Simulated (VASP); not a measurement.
A cell of InN (zinc blende) near equilibrium:

```xyz
2
Lattice="0.0000 2.4946 2.4946 2.4946 0.0000 2.4946 2.4946 2.4946 0.0000" Properties=species:S:1:pos:R:3 pbc="T T T"
In     0.0000     0.0000     0.0000
N      1.2473     1.2473     1.2473
```

All values below come from PBEsol GGA, VASP's PBE PAW potentials (set 64) (plane waves; VASP 6.6.1).

```
run               ΔE (meV/atom)    σxx    σyy    σzz  largest shear component, with its sign (GPa)  largest force (eV/Å)
----------------  -------------  -----  -----  -----  --------------------------------------------  --------------------
as it is                    0.0  -0.06  -0.06  -0.06                                          0.00                 0.000
after one change            0.8   1.41   1.14   1.41                                          0.00                 0.000
```
Stress is in GPa, positive when the cell is compressed.

Question: Name the change that produced these shifts.
A) isotropic strain of +2.0 %
B) atom 1 (In) moved by 0.150 Å along y
C) atom 1 (In) moved by 0.025 Å along z
D) biaxial strain of -0.5 % in the xz plane

Answer: D, biaxial strain of -0.5 % in the xz plane

The compound is InN in the zinc blende structure, a metastable form; wurtzite is the usual one.
